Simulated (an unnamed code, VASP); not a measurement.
# ZnF2 (1T-ZnF2, 1 layer) in two plane-wave programs, part 2 of 2

One calculation is typed for both programs; each brings its own data sets. How far apart do they land? Of the first pair: The structure shown is the start of the unnamed-code relaxation below; VASP solves that cell, so the two are compared at the walk's first step.

VASP 6.6.1 and the unnamed code.

So far: Starting point; the unnamed code: relaxation, PBE; VASP: single point, PBE, start cell, pair 1.

### Step 3. VASP: single point, PBE, start cell, pair 1 (continued)

Level of this step: PBE; plane waves and PAW (F, Zn) (VASP).

Numbers of over 12 decimals in the logs are rounded to 6 here.

Parts of OUTCAR (step 3):

```text
ion  position               nearest neighbor table
   1  0.667  0.333  0.439-   3 1.75   3 1.75   3 1.75
   2  0.333  0.667  0.561-   3 1.75   3 1.75   3 1.75
   3  0.000  0.000  0.500-   2 1.75   2 1.75   2 1.75   1 1.75   1 1.75   1 1.75

  LATTYP: Found a hexagonal cell.
 ALAT       =     2.4388940000
 C/A-ratio  =     7.0010689271

 Subroutine GETGRP returns: Found 12 space group operations
 (whereof 12 operations were pure point group operations)

The static configuration has the point symmetry D_3d.

 Found     19 irreducible k-points:

   k-points           NKPTS =     19   k-points in BZ     NKDIM =     19   number of bands    NBANDS=     19

   dimension x,y,z NGX =    18 NGY =   18 NGZ =  128
   dimension x,y,z NGXF=    36 NGYF=   36 NGZF=  256

   ENCUT  =  520.0 eV  38.22 Ry    6.18 a.u.   4.53  4.53 31.75*2*pi/ulx,y,z

   NELECT =      26.0000    total number of electrons

 k-points in reciprocal lattice and weights: Automatic mesh
   0.00000000  0.00000000  0.00000000       0.007
   0.08333333  0.00000000  0.00000000       0.042
   0.16666667  0.00000000  0.00000000       0.042
   0.25000000  0.00000000  0.00000000       0.042
   0.33333333  0.00000000  0.00000000       0.042
   0.41666667  0.00000000  0.00000000       0.042
   0.50000000  0.00000000  0.00000000       0.021
   0.08333333  0.08333333  0.00000000       0.042
   0.16666667  0.08333333  0.00000000       0.083
[...]
0.33333333  0.25000000  0.00000000       0.083
   0.33333333  0.33333333  0.00000000       0.014

 dipolmoment           0.000000      0.000000     -0.000002 electrons x Angstroem

 average (electrostatic) potential at core
       1 -84.3190       2 -84.3191       3 -41.4740

 E-fermi :  -1.7550

 k-point     1 :       0.0000    0.0000    0.0000
  band No.  band energies     occupation
    ...
      9      -8.0448      2.00000
     10      -8.0448      2.00000
     11      -7.6634      2.00000
     12      -4.7178      2.00000
     13      -4.7178      2.00000
     14       1.1970      0.00000
     15       2.4741      0.00000
     16       2.7773      0.00000
     17       3.8424      0.00000
     18       4.4660      0.00000
    ...

 k-point     2 :       0.0833    0.0000    0.0000
  band No.  band energies     occupation
    ...
      9      -8.2551      2.00000
     10      -7.8193      2.00000
     11      -7.4459      2.00000
     12      -4.9586      2.00000
     13      -4.7532      2.00000
     14       1.5560      0.00000
     15       2.7072      0.00000
     16       3.0211      0.00000
     17       4.0698      0.00000
     18       4.7133      0.00000
    ...

 k-point     3 :       0.1667    0.0000    0.0000
  band No.  band energies     occupation
    ...
      9      -8.4112      2.00000
     10      -7.5560      2.00000
     11      -7.2672      2.00000
     12      -5.4196      2.00000
     13      -4.8200      2.00000
     14       2.4755      0.00000
     15       3.3859      0.00000
     16       3.7368      0.00000
     17       4.7156      0.00000
     18       5.4179      0.00000
    ...

  Total       28.5496460     28.5496416     19.4235633     -0.0000000     -0.0000000     -0.0000000
  in kB      520.0409964    520.0409171    353.8064607     -0.0000000     -0.0000000     -0.0000000
  external PRESSURE =     464.6294581 kB  Pullay stress =       0.0000000 kB

  energy-cutoff  :      520.00
  volume of cell :       87.96
      direct lattice vectors                 reciprocal lattice vectors
     2.438894000  0.000000000  0.000000000     0.410021920  0.236726284  0.000000000
    -1.219447000  2.112144000  0.000000000     0.000000000  0.473452568  0.000000000
     0.000000000  0.000000000 17.074865000     0.000000000  0.000000000  0.058565617

 POSITION                                       TOTAL-FORCE (eV/Angst)
 -----------------------------------------------------------------------------------
      1.21945      0.70405      7.50000         0.000000      0.000000     -9.412296
     -0.00000      1.40810      9.57486        -0.000000     -0.000000      9.412296
      0.00000      0.00000      8.53743         0.000000      0.000000      0.000000
 -----------------------------------------------------------------------------------
    total drift:                               -0.000000     -0.000000     -0.000539

  FREE ENERGIE OF THE ION-ELECTRON SYSTEM (eV)
  ---------------------------------------------------
  free  energy   TOTEN  =        -5.2816582311 eV

  energy  without entropy=       -5.2816582311  energy(sigma->0) =       -5.28165823

 vacuum level on the upper side and lower side of the slab         2.763         2.763

 total charge
# of ion       s       p       d       tot
------------------------------------------
    1        1.758   4.516   0.000   6.274
    2        1.758   4.516   0.000   6.274
    3        0.583   0.961  10.425  11.969
--------------------------------------------------
tot          4.099   9.994  10.425  24.518

[... 3 further parts left out ...]
```

### Step 4. Comparison

Known differences besides the potentials themselves: the cutoff is 420 eV in the unnamed code and 520 eV in VASP. Total energies have different zeros and are not compared.

Forces (eV/Å; atoms numbered as in POSCAR):

```csv
atom,"unnamed code x, y, z","VASP x, y, z"
F1,"0.000, 0.000, -8.919","0.000, 0.000, -9.412"
F2,"0.000, 0.000, 8.919","0.000, 0.000, 9.412"
Zn3,"0.000, 0.000, 0.000","0.000, 0.000, 0.000"
```

The forces differ by 232 meV/Å r.m.s., which is 5.2 % of the r.m.s. force of 4.437 eV/Å (both taken over all components). Where the cell holds vacuum, a pressure given here is an average over it and none of the material.

### Step 5. The unnamed code: relaxation, PBE

This run makes the geometry at which the two programs are then compared.

The structure compared here is the end of the unnamed-code relaxation.

This is the run of step 2 again, met here at its other cell.

### Step 6. VASP: single point, PBE, cell relaxed in part, pair 2

The same cell, functional, mesh and smearing now go to VASP, with its own data sets.

INCAR reads:

```
SYSTEM = ZnF2
PREC = Accurate
ENCUT = 600
EDIFF = 1E-06
NELM = 120
ISMEAR = -1
SIGMA = 0.05
LREAL = .FALSE.
ALGO = Normal
GGA = PE
NBANDS = 19
LORBIT = 11
LWAVE = .FALSE.
LCHARG = .FALSE.
ISIF = 2
LDIPOL = .TRUE.
IDIPOL = 3
DIPOL = 0.5 0.5 0.5
LVHAR = .TRUE.
LASPH = .TRUE.
GGA_COMPAT = .FALSE.
EFERMI = MIDGAP
NELMDL = -8
```

POSCAR reads:

```
ZnF2
1.0
    3.1760830154      0.0000000000      0.0000000000
   -1.5880415077      2.7505685759      0.0000000000
    0.0000000000      0.0000000000     17.0748651544
F Zn
2 1
Direct
    0.6666666667      0.3333333333      0.4426886354
    0.3333333333      0.6666666667      0.5573113704
    0.0000000000      0.0000000000      0.4999999942
```

KPOINTS reads:

```
Automatic mesh
0
Gamma
12 12 1
0 0 0
```

PAW data sets: F and Zn (PBE family, release 64).

Command:

```bash
mpirun -np 1 vasp_std
```

Log:

```text
[... set-up lines as in an earlier step ...]
 entering main loop
       N       E                     dE             d eps       ncg     rms          rms(c)
DAV:   1     0.244725648902E+03    0.24473E+03   -0.12597E+04   722   0.132E+03
DAV:   2     0.167760670445E+02   -0.22795E+03   -0.21710E+03   926   0.312E+02
DAV:   3    -0.124304082177E+02   -0.29206E+02   -0.29104E+02   860   0.128E+02
DAV:   4    -0.129058625991E+02   -0.47545E+00   -0.47515E+00   841   0.190E+01
[...]
DAV:  18    -0.114125646091E+02   -0.15364E-04   -0.15219E-05   851   0.123E-01    0.456E-03
DAV:  19    -0.114125731305E+02   -0.85214E-05   -0.90637E-06   819   0.569E-02    0.126E-03
DAV:  20    -0.114125722138E+02    0.91675E-06   -0.16875E-06   713   0.165E-02
   1 F= -.11412572E+02 E0= -.11412572E+02  d E =-.113603E-20
```

OUTCAR, selected parts (step 6):

```text
  Total        0.1380892      0.1380892     -0.0104723     -0.0000000      0.0000000      0.0000000
  in kB        1.4831961      1.4831961     -0.1124810     -0.0000000      0.0000000      0.0000000
  external PRESSURE =       0.9513038 kB  Pullay stress =       0.0000000 kB

 POSITION                                       TOTAL-FORCE (eV/Angst)
 -----------------------------------------------------------------------------------
      1.58804      0.91686      7.55885        -0.000000     -0.000000     -0.049448
     -0.00000      1.83371      9.51602         0.000000      0.000000      0.049448
      0.00000      0.00000      8.53743        -0.000000      0.000000      0.000000
 -----------------------------------------------------------------------------------
    total drift:                                0.000000     -0.000000     -0.000180

  FREE ENERGIE OF THE ION-ELECTRON SYSTEM (eV)
  ---------------------------------------------------
  free  energy   TOTEN  =       -11.4125722138 eV

  energy  without entropy=      -11.4125722138  energy(sigma->0) =      -11.41257221

[... 1 part as in an earlier step ...]

[... 2 further parts left out ...]
[key lines of the parts left out:]
E-fermi :  -5.0725
```

### Step 7. Side by side

What differs besides the data sets and the points named for the pairs above, as far as they apply: the cutoff is 420 eV in the unnamed code and 600 eV in VASP; the unnamed code's pressure holds a Pulay correction, VASP's none. Total energies have different zeros and are not compared.

Both answers:

```
              quantity  unnamed  VASP  difference
        pressure (GPa)    0.00   0.10       -0.09
gap on the k mesh (eV)   4.542  4.481      +0.061
```

Forces (eV/Å; atoms numbered as in POSCAR):

```
atom      unnamed x, y, z          VASP x, y, z
  F1  0.000, 0.000, 0.000  0.000, 0.000, -0.049
  F2  0.000, 0.000, 0.000   0.000, 0.000, 0.049
 Zn3  0.000, 0.000, 0.000   0.000, 0.000, 0.000
```

The forces differ by 23 meV/Å r.m.s., where the r.m.s. force is 0.000 eV/Å in the unnamed code and 0.023 eV/Å in VASP: the atoms lie near their places of rest in the unnamed code, so a percentage would say little (all taken over all components). A gap on the mesh is an upper bound, since the band edges may lie between its points. Where the cell holds vacuum, a pressure given here is an average over it and none of the material.

### Step 8. What came out

| Property | Result |
| --- | --- |
| r.m.s. force difference (single point, PBE, start cell, pair 1) | 5.2 % of the r.m.s. force |
| r.m.s. force difference (single point, PBE, cell relaxed in part, pair 2) | 23 meV/Å |
| difference in gap on the k mesh (single point, PBE, cell relaxed in part, pair 2) | 0.061 eV |

**Reading.** The r.m.s. force difference is 23 meV/Å (single point, PBE, cell relaxed in part, pair 2), beyond the 12 meV/Å picked in this series as the mark of a large difference. What causes the difference of the single point, PBE, start cell, pair 1 pair stays open here. What causes the difference of the single point, PBE, cell relaxed in part, pair 2 pair stays open here. Such differences can come from data sets, numerical settings and the points named under the comparisons, not from the functional's error against experiment.

[Lines on the potential files, build, host, timing and source positions are cut from VASP's logs without a mark.]

[Logs are printed without paths, hosts, clocks, repeated set-up lines and the standing remarks that a program may print on its own settings, such as how far it seeks lower states.]

[Hosts, paths, dates, database ids (printed as entryN), source tags and the programs' standing remarks are cut or masked in the printed files.]

[VASP runs that did not converge can be left out without a line of their own.]
